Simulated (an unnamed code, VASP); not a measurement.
## Al3BPN3: VASP beside the unnamed code

One calculation is typed for both programs; each brings its own data sets. How far apart do they land? The cell is generated by rule, not measured, and may not be a known phase. The cell is taken from a series of runs on this material, whose earlier steps may have relaxed, scaled, displaced or heated it; both programs get it as it stands.

Program: the unnamed code. Level of theory: plane waves, with VASP 6.6.1 beside it; PBEsol. Results are calculated unless marked as measured.

The structure was built from a prototype and need not be the compound's stable phase.

## 1. Starting point

The structure is orthorhombic, space group Pmm2 (No. 25). The conventional cell has a = 3.125 Å, b = 3.125 Å, c = 8.840 Å, α = 90.00°, β = 90.00°, γ = 90.00°. Al has 2 P at 1.91 Å and 2 N at 1.91 Å nearest. Nearest to Al lie 4 N at 1.91 Å. Al has 4 N at 1.91 Å nearest. Nearest to B lie 2 P at 1.91 Å and 2 N at 1.91 Å. Nearest to N lie 4 Al at 1.91 Å. Nearest to N lie 4 Al at 1.91 Å. Farther neighbours and most contacts between anions are not listed.

## 2. The unnamed code: single point, PBEsol

The unnamed code runs on its default PAW (the set named soft_2) files.

With cell and atoms fixed, the geometry can't cause a difference; cores, projectors, grids and the points listed under the comparison can.

Contents of input.yaml:

```yaml
crystal:
  lattice:
    - [2.21, 2.21, 0.0]
    - [-2.21, 2.21, 0.0]
    - [0.0, 0.0, 8.84]
  atoms:
    - { symbol: Al, position: [0.5, 0.5, 0.25] }
    - { symbol: Al, position: [0.0, 0.0, 0.5] }
    - { symbol: Al, position: [0.5, 0.5, 0.75] }
    - { symbol: B, position: [0.0, 0.0, 0.0] }
    - { symbol: "N", position: [0.0, 0.5, 0.375] }
    - { symbol: "N", position: [0.5, 1.0, 0.625] }
    - { symbol: "N", position: [0.0, 0.5, 0.875] }
    - { symbol: P, position: [0.5, 1.0, 0.125] }
kpoints:
  mp_grid: { grid: [6, 6, 2] }
hamiltonian:
  xc: pbesol
scf:
  occupations: { method: gaussian, width: 0.1 }
output:
  forces: true
  stress: true
  eigenvalues: true
```

On the command line:

```bash
$ dft run input.yaml --threads 8 --pin off --max-ram 14336MiB --backend cpu --events-out ev --progress --plain --runs-dir out
```

Numbers of over 12 decimals in the logs are rounded to 6 here.

The log of the run:

```text
Engine: dft, aarch64-unknown-linux-gnu
Pseudopotentials: kind: paw
Pseudopotential: Al, paw, valence charge 3, recommended cutoff 420 eV (normal), Al.paw
Pseudopotential: B, paw, valence charge 3, recommended cutoff 420 eV (normal), B.paw
Pseudopotential: N, paw, valence charge 5, recommended cutoff 420 eV (normal), N.paw
Pseudopotential: P, paw, valence charge 5, recommended cutoff 420 eV (normal), P.paw
Functional definition: PBEsol
  exchange = pbesol_x
  correlation = pbesol_c
Crystal: 8 atoms, lattice volume = 86.351 Å³
Basis set: ecut = 420 eV, 1717 PW (Γ), exchange–correlation on 48×48×120 points (8 copies of the dense FFT grid, shifted against one another)
Bands: 24, of which v1, the nominal top of the filled ones, is band 16 counted from 1 (15 counted from 0)
Symmetry: 4 space group operations
Space group: Pmm2 (ITA 25), of the structure as read, at distance tolerance 4.4e-5 Å
k-points: 32 of 72
Non-local potential: Al, projectors of the file, l = 0: 2, l = 1: 2, l = 2: 1
Non-local potential: B, projectors of the file, l = 0: 2, l = 1: 2, l = 2: 1
Non-local potential: N, projectors of the file, l = 0: 2, l = 1: 2, l = 2: 1
Non-local potential: P, projectors of the file, l = 0: 2, l = 1: 2, l = 2: 2
PAW form: soft (Blöchl's): semilocal exchange-correlation on the pseudo side does not see the compensation charge
PAW frozen core: Al, regenerated for the run's functional, and the local potential with it (the file was generated under x = pbe(κ = 0.804, μ = 0.219515), c = pbe(β = 0.066725))
PAW frozen core: B, regenerated for the run's functional, and the local potential with it (the file was generated under x = pbe(κ = 0.804, μ = 0.219515), c = pbe(β = 0.066725))
PAW frozen core: N, regenerated for the run's functional, and the local potential with it (the file was generated under x = pbe(κ = 0.804, μ = 0.219515), c = pbe(β = 0.066725))
PAW frozen core: P, regenerated for the run's functional, and the local potential with it (the file was generated under x = pbe(κ = 0.804, μ = 0.219515), c = pbe(β = 0.066725))
PAW one-centre angular grid: Al, 110 points (default); XC on 64 Gauss nodes
PAW one-centre angular grid: B, 110 points (default); XC on 64 Gauss nodes
PAW one-centre angular grid: N, 110 points (default); XC on 64 Gauss nodes
PAW one-centre angular grid: P, 110 points (default); XC on 64 Gauss nodes
Initial density: superposition of atomic densities (neutral atoms: chi_scale 0, normalization atom), corrected by the library's trained network
Initial wavefunctions: pseudopotential atomic-orbital guess
Functional: x = pbesol(κ = 0.804, μ = 0.123457), c = pbesol(β = 0.046)
SCF iter   1: F=—  HF=-3605.787503 eV  |F-HF|=—  |Δ(HF+E_count)|=         —  Δρ=8.98e-3  dr2=8.53e-2  ethr=1.77e-3  ⟨swp⟩=8.2  Hψ=4966  notcnv=0  defer=1
preconditioner: auto → Resta (q_TF=auto, 2.312 Å⁻¹)  ε∞=4.7  [insulator: Δε(μ)=1.168 eV  Ē_g=11.710 eV  σ=0.100 eV  W_gap=1.00  n_scr=18 (ndim 8)  ℏωp=22.6 eV  f_vac=0.000  D(μ)=0.00/eV (n_scr^D=0)  ε∞_Penn≈4.7]
SCF iter   2: F=—  HF=-3605.768709 eV  |F-HF|=—  |Δ(HF+E_count)|=   1.88e-2  Δρ=3.16e-3  dr2=1.70e-2  ethr=2.67e-4  ⟨swp⟩=1.9  Hψ=1302  notcnv=0  defer=6
SCF iter   3: F=—  HF=-3605.765213 eV  |F-HF|=—  |Δ(HF+E_count)|=   3.50e-3  Δρ=7.26e-4  dr2=1.05e-3  ethr=5.32e-5  ⟨swp⟩=2.7  Hψ=1119  notcnv=0  defer=2
automatic band count: iteration 3 solves 23 bands in place of 24: the levels show a gap, and the empty bands left out lie too high to hold charge; the band table lists the bands solved (type scf.n_extra_bands for more)
SCF iter   4: F=—  HF=-3605.765025 eV  |F-HF|=—  |Δ(HF+E_count)|=   1.88e-4  Δρ=2.29e-4  dr2=8.50e-5  ethr=3.28e-6  ⟨swp⟩=2.3  Hψ=913  notcnv=0  defer=2
SCF iter   5: F=—  HF=-3605.764974 eV  |F-HF|=—  |Δ(HF+E_count)|=   5.11e-5  Δρ=5.82e-5  dr2=3.46e-6  ethr=2.66e-7  ⟨swp⟩=2.8  Hψ=1155  notcnv=0  defer=9
SCF iter   6: F=—  HF=-3605.764973 eV  |F-HF|=—  |Δ(HF+E_count)|=   2.25e-7  Δρ=1.47e-5  dr2=1.78e-7  ethr=1.08e-8  ⟨swp⟩=2.6  Hψ=1172  notcnv=0  defer=11
SCF iter   7: F=-3605.764973 eV  HF=-3605.764973 eV  |F-HF|=8.22e-10  |Δ(HF+E_count)|=   2.26e-8  Δρ=2.66e-6  dr2=5.81e-9  ethr=3.13e-10  ⟨swp⟩=9.7  Hψ=3468  notcnv=0
SCF 1 converged in 7 iterations: F = -3605.764973 eV  dr2 = 5.81e-9
  greatest PAW one-centre occupation: 0.806 electrons in one spin orbital (limit 2), on the P atom at site 7 (counted from 0), in its partial waves of l = 0
SCF converged after 7 iterations
Free energy (F): -3605.764973 eV
Harris-Foulkes:  -3605.764973 eV  (|F-HF|=8.22e-10)
Internal energy: -3605.764973 eV  (E = F + TS)
E sigma→0 (E₀):  -3605.764973 eV
Fermi energy:    8.612067 eV
--- Per-component energies (eV) ---
  E_band       = 64.477395
  E_kinetic    = 595.838395
  E_local      = -728.899234  (includes V_loc(G=0)·N_el)
  E_nonlocal   = 218.279177
  E_hartree    = 241.015336
  E_xc         = -396.182440
  E_vxc        = -422.305286  (∫ρ·V_xc dr)
  E_paw        = -2363.566055  (= ΣΔE_a)
  E_vpaw       = -80.465924  (= ΣTr[D̂ρ^β])
  E_aug_tail   = 0.000275  (compensation charges beyond the density's cutoff)
  E_ewald      = -1172.452949
  E_core_change = 0.202521  (= ΣΔE_core)
  E_smearing   = -0.000000  (= −TS)
  E_closure    = -0.000000  (closes the sum)
  Σ components = -3605.764973   (vs F -3605.764973, Δ=0.00e0)
--- Forces (eV/Å), atoms counted from 1 ---
  atom   1  Al     0.00000000    -0.00000000    10.78539036
  atom   2  Al    -0.00000000     0.00000000     0.06994898
  atom   3  Al     0.00000000     0.00000000     0.64599575
  atom   4  B     -0.00000000    -0.00000000    -3.40445016
  atom   5  N     -0.00000000     0.00000000     0.32481027
  atom   6  N      0.00000000     0.00000000    -0.03207476
  atom   7  N      0.00000000     0.00000000     1.97521485
  atom   8  P      0.00000000    -0.00000000   -10.36483677
  max |Σ_I F_I| component: 1.49e-6 eV/Å
--- Stress (GPa, compression-positive) ---
       16.443448     -14.022737      -0.000000
      -14.022737      16.443448      -0.000000
       -0.000000      -0.000000      13.100001
  P = ⅓ Tr σ = 15.3290 GPa (153.290 kbar)
--- Band table (eV; the first three rows and the last of 32) ---
  k-point 0: bands = [... 12 lower, 6.1723, 7.3001, 7.6306, 7.9289, 9.6217, 10.5438, 11.4028, 13.1221, ... 3 higher]
  k-point 1: bands = [... 12 lower, 6.5165, 6.5260, 7.4954, 7.8102, 10.0073, 10.3308, 11.4565, 12.6692, ... 3 higher]
  k-point 2: bands = [... 12 lower, 6.2559, 6.3890, 6.9856, 7.5878, 10.7460, 11.6935, 12.2796, 13.8003, ... 3 higher]
  k-point 31: bands = [... 12 lower, 4.5721, 4.5759, 4.7891, 4.7919, 10.0726, 11.1810, 11.4314, 11.8644, ... 3 higher]
```

Elapsed: 1.5 s, on 8 threads of Arm Neoverse V2, shared host; peak memory 0.39 GiB.

The column dr2 measures how far the density is from self-consistency, as an energy; F and HF (Harris–Foulkes) agree once it is small.

The run ends at a pressure of 15.33 GPa, with forces up to 11 eV/Å.

## 3. VASP: single point, PBEsol

The same cell, functional, mesh and smearing now go to VASP, with its own data sets.

Lines of VASP's logs that name or quote its potential files are left out.

Contents of INCAR:

```
SYSTEM = Al3BPN3
PREC = Accurate
ENCUT = 600
EDIFF = 1E-06
NELM = 120
ISMEAR = 0
SIGMA = 0.1
LREAL = .FALSE.
ALGO = Normal
GGA = PS
NBANDS = 24
LORBIT = 11
LWAVE = .FALSE.
LCHARG = .FALSE.
ISIF = 2
LASPH = .TRUE.
GGA_COMPAT = .FALSE.
EFERMI = MIDGAP
KPAR = 2
```

Contents of POSCAR:

```
Al3BPN3
1.0
    2.2100000000      2.2100000000      0.0000000000
   -2.2100000000      2.2100000000      0.0000000000
    0.0000000000      0.0000000000      8.8400000000
Al B N P
3 1 3 1
Direct
    0.5000000000      0.5000000000      0.2500000000
    0.0000000000      0.0000000000      0.5000000000
    0.5000000000      0.5000000000      0.7500000000
    0.0000000000      0.0000000000      0.0000000000
    0.0000000000      0.5000000000      0.3750000000
    0.5000000000      0.0000000000      0.6250000000
    0.0000000000      0.5000000000      0.8750000000
    0.5000000000      0.0000000000      0.1250000000
```

Contents of KPOINTS:

```
Automatic mesh
0
Gamma
6 6 2
0 0 0
```

PAW data sets: Al, B, N and P (PBE family, release 64).

On the command line:

```bash
$ mpirun -np 2 vasp_std
```

The log of the run:

```text
[banner, memory and clock lines left out]
running    2 mpi-ranks, on    1 nodes
 distrk:  each k-point on    1 cores,    2 groups
 distr:  one band on    1 cores,    1 groups

 POSCAR found type information on POSCAR AlB N P
 POSCAR found :  4 types and       8 ions
|                                                                             |
|               ----> ADVICE to this user running VASP <----                  |
|                                                                             |
|     You enforced a specific xc type in the INCAR file but a different       |
|     [... a line on the potential file left out ...]
|     I HOPE YOU KNOW WHAT YOU ARE DOING!                                     |
|                                                                             |

 LDA part: xc-table for (Slater+PW92), standard interpolation
 POSCAR, INCAR and KPOINTS ok, starting setup
 FFT: planning ... GRIDC
 FFT: planning ... GRID_SOFT
 FFT: planning ... GRID
 WAVECAR not read
 entering main loop
       N       E                     dE             d eps       ncg     rms          rms(c)
DAV:   1     0.122070482492E+03    0.12207E+03   -0.16177E+04  1536   0.135E+03
DAV:   2    -0.508735687600E+02   -0.17294E+03   -0.16240E+03  2096   0.246E+02
DAV:   3    -0.609454825783E+02   -0.10072E+02   -0.99938E+01  2040   0.628E+01
DAV:   4    -0.610641442112E+02   -0.11866E+00   -0.11857E+00  1880   0.776E+00
DAV:   5    -0.610660267595E+02   -0.18825E-02   -0.18821E-02  2040   0.942E-01    0.152E+01
DAV:   6    -0.551771573435E+02    0.58889E+01   -0.21048E+01  2024   0.280E+01    0.749E+00
DAV:   7    -0.550449527186E+02    0.13220E+00   -0.15826E+00  1872   0.808E+00    0.442E+00
DAV:   8    -0.549460681745E+02    0.98885E-01   -0.25681E-01  1936   0.361E+00    0.156E+00
DAV:   9    -0.549388369062E+02    0.72313E-02   -0.43391E-02  1960   0.138E+00    0.651E-01
DAV:  10    -0.549379472150E+02    0.88969E-03   -0.13873E-02  2016   0.831E-01    0.222E-01
DAV:  11    -0.549377940300E+02    0.15319E-03   -0.28364E-03  1992   0.421E-01    0.792E-02
DAV:  12    -0.549377910837E+02    0.29463E-05   -0.41732E-04  1904   0.136E-01    0.486E-02
DAV:  13    -0.549377964745E+02   -0.53908E-05   -0.44992E-05  2112   0.552E-02    0.183E-02
DAV:  14    -0.549377950891E+02    0.13854E-05   -0.10783E-05  1992   0.307E-02    0.579E-03
DAV:  15    -0.549377950955E+02   -0.64201E-08   -0.31907E-06  1592   0.105E-02
   1 F= -.54937795E+02 E0= -.54937795E+02  d E =-.305549E-15
```

Hardware: 2 MPI ranks of AMD EPYC 9R45 (Zen 5), shared host.

Parts of OUTCAR (step 3):

```text
ion  position               nearest neighbor table
   1  0.500  0.500  0.250-   5 1.91   8 1.91   8 1.91   5 1.91   2 3.13   2 3.13   2 3.13   2 3.13

  LATTYP: Found a simple tetragonal cell.
 ALAT       =     3.1254119728
 C/A-ratio  =     2.8284271247

 Subroutine GETGRP returns: Found  4 space group operations
 (whereof  4 operations were pure point group operations)

The static configuration has the point symmetry C_2v.

 Found     32 irreducible k-points:

   k-points           NKPTS =     32   k-points in BZ     NKDIM =     32   number of bands    NBANDS=     24

   dimension x,y,z NGX =    28 NGY =   28 NGZ =   72
   dimension x,y,z NGXF=    56 NGYF=   56 NGZF=  144

   ENCUT  =  600.0 eV  44.10 Ry    6.64 a.u.   6.24  6.24 17.66*2*pi/ulx,y,z

   NELECT =      32.0000    total number of electrons

 k-points in reciprocal lattice and weights: Automatic mesh
   0.00000000  0.00000000  0.00000000       0.014
   0.16666667  0.00000000  0.00000000       0.028
   0.00000000  0.16666667  0.00000000       0.028
   0.33333333  0.00000000  0.00000000       0.028
   0.00000000  0.33333333  0.00000000       0.028
   0.50000000  0.00000000  0.00000000       0.014
   0.00000000  0.50000000  0.00000000       0.014
   0.16666667  0.16666667  0.00000000       0.056
   0.33333333  0.16666667  0.00000000       0.056
[...]
-0.33333333  0.50000000  0.50000000       0.028
   0.50000000  0.50000000  0.50000000       0.014

 average (electrostatic) potential at core
       1 -71.5011       2 -71.6626       3 -71.4696       4 -26.0210       5 -60.2742
       6 -60.2154       7 -60.6830       8 -80.2539

 E-fermi :   7.4019

 k-point     1 :       0.0000    0.0000    0.0000
  band No.  band energies     occupation
    ...
     12       4.9352      2.00000
     13       4.9592      2.00000
     14       6.0879      2.00000
     15       6.4191      2.00000
     16       6.7242      2.00000
     17       8.4082      0.00000
     18       9.3389      0.00000
     19      10.1915      0.00000
     20      11.9128      0.00000
     21      12.5953      0.00000
    ...

 k-point     2 :       0.1667    0.0000    0.0000
  band No.  band energies     occupation
    ...
     12       4.8446      2.00000
     13       5.0741      2.00000
     14       5.2188      2.00000
     15       5.8272      2.00000
     16       6.7660      2.00000
     17       9.0934      0.00000
     18      10.5755      0.00000
     19      11.1228      0.00000
     20      11.6749      0.00000
     21      12.6958      0.00000
    ...

 k-point     3 :       0.0000    0.1667    0.0000
  band No.  band energies     occupation
    ...
     12       4.7815      2.00000
     13       5.0401      2.00000
     14       5.1817      2.00000
     15       5.7755      2.00000
     16       6.3764      2.00000
     17       9.5311      0.00000
     18      10.4925      0.00000
     19      11.0698      0.00000
     20      12.6048      0.00000
     21      12.6206      0.00000
    ...

  Total        8.8605850      8.8605850      7.0543437     -7.6077203      0.0000000      0.0000000
  in kB      164.4016494    164.4016494    130.8881684   -141.1556650      0.0000000      0.0000000
  external PRESSURE =     153.2304891 kB  Pullay stress =       0.0000000 kB

  energy-cutoff  :      600.00
  volume of cell :       86.35
      direct lattice vectors                 reciprocal lattice vectors
     2.210000000  2.210000000  0.000000000     0.226244344  0.226244344  0.000000000
    -2.210000000  2.210000000  0.000000000    -0.226244344  0.226244344  0.000000000
     0.000000000  0.000000000  8.840000000     0.000000000  0.000000000  0.113122172

 POSITION                                       TOTAL-FORCE (eV/Angst)
 -----------------------------------------------------------------------------------
      0.00000      2.21000      2.21000        -0.000000      0.000000     10.820016
      0.00000      0.00000      4.42000        -0.000000      0.000000      0.073556
      0.00000      2.21000      6.63000        -0.000000      0.000000      0.650578
      0.00000      0.00000      0.00000        -0.000000      0.000000     -3.408467
     -1.10500      1.10500      3.31500        -0.000000      0.000000      0.334192
      1.10500      1.10500      5.52500         0.000000     -0.000000     -0.033539
     -1.10500      1.10500      7.73500        -0.000000      0.000000      1.964007
      1.10500      1.10500      1.10500        -0.000000      0.000000    -10.400343
 -----------------------------------------------------------------------------------
    total drift:                                0.000000     -0.000000      0.000519

  FREE ENERGIE OF THE ION-ELECTRON SYSTEM (eV)
  ---------------------------------------------------
  free  energy   TOTEN  =       -54.9377950955 eV

  energy  without entropy=      -54.9377950955  energy(sigma->0) =      -54.93779510

 total charge
# of ion       s       p       d       tot
------------------------------------------
    1        0.459   0.618   0.000   1.078
    2        0.366   0.428   0.000   0.795
    3        0.369   0.427   0.000   0.796
    4        0.632   1.046   0.000   1.678
    5        1.217   2.585   0.000   3.802
    6        1.214   2.588   0.000   3.801
    7        1.213   2.435   0.000   3.648
    8        1.041   1.918   0.000   2.959
--------------------------------------------------
tot          6.512  12.046   0.000  18.557

[... 3 further parts left out ...]
```

The run ends at a pressure of 15.32 GPa, with forces up to 11 eV/Å.

## 4. Comparison

Known differences besides the potentials themselves: the cutoff is 420 eV in the unnamed code and 600 eV in VASP; the unnamed code makes its cores anew for this functional, VASP keeps those of its PBE data sets. Total energies have different zeros and are not compared.

Compared:

| quantity | unnamed code | VASP | difference |
| --- | --- | --- | --- |
| pressure (GPa) | 15.33 | 15.32 | +0.01 |
| gap on the k mesh (eV) | 1.113 | 1.090 | +0.023 |

Forces (eV/Å; atoms numbered as in POSCAR):

| atom | unnamed code x, y, z | VASP x, y, z |
| --- | --- | --- |
| Al1 | 0.000, 0.000, 10.785 | 0.000, 0.000, 10.820 |
| Al2 | 0.000, 0.000, 0.070 | 0.000, 0.000, 0.074 |
| Al3 | 0.000, 0.000, 0.646 | 0.000, 0.000, 0.651 |
| B4 | 0.000, 0.000, -3.404 | 0.000, 0.000, -3.408 |
| N5 | 0.000, 0.000, 0.325 | 0.000, 0.000, 0.334 |
| N6 | 0.000, 0.000, -0.032 | 0.000, 0.000, -0.034 |
| N7 | 0.000, 0.000, 1.975 | 0.000, 0.000, 1.964 |
| P8 | 0.000, 0.000, -10.365 | 0.000, 0.000, -10.400 |

The forces differ by 11 meV/Å r.m.s., which is 0.3 % of the r.m.s. force of 3.171 eV/Å (both taken over all components). A gap on the mesh is an upper bound, since the band edges may lie between its points.

## 5. What came out

| Item | Value |
| --- | --- |
| r.m.s. force difference (single point, PBEsol) | 0.34 % of the r.m.s. force |

The r.m.s. force difference is 0.34 % of the r.m.s. force (single point, PBEsol), within the 3 % picked in this series as the mark of a large difference. Such differences can come from data sets, numerical settings and the points named under the comparisons, not from the functional's error against experiment.

[Lines on the potential files, build, host, timing and source positions are cut from VASP's logs without a mark.]

[Logs are printed without paths, hosts, clocks, repeated set-up lines and the standing remarks that a program may print on its own settings, such as how far it seeks lower states.]

[Hosts, paths, dates, database ids (printed as entryN), source tags and the programs' standing remarks are cut or masked in the printed files.]

[VASP runs that did not converge can be left out without a line of their own.]
